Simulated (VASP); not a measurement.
Cost and result of VASP (PAW) for the lattice constant a of Ti (hcp). Static lattice. The cost counts the five points of the equation of state, each on the mesh and cut-off of its row, so the ratios hold those differences too. With PBE it took about 4 core-minutes. Times come from single runs on busy shared machines, so they are rough: good to a factor of about 2.

| level | k-mesh | cut-off (eV) | lattice constant a (Å) | cost over PBE |
|---|---|---|---|---|
| PBEsol | 14×14×8 | 520 | 2.898 | within a factor of 2 |
| PBE | 14×14×8 | 520 | 2.936 | reference |
| LDA | 15×15×8 | 520 | 2.865 | within a factor of 2 |
| r2SCAN | 14×14×8 | 520 | ___ | ___ |
| SCAN | 14×14×8 | 520 | ___ | ___ |

Task: Some entries are withheld; supply them.

Result: 
- r2SCAN, lattice constant a (Å): 2.940
- r2SCAN, cost over PBE: about 5 times
- SCAN, lattice constant a (Å): 2.928
- SCAN, cost over PBE: about 6 times

Left out are levels that failed, ran on another kind of processor or have no fit band path; at most nine are shown.

The compound is Ti in the hcp structure.
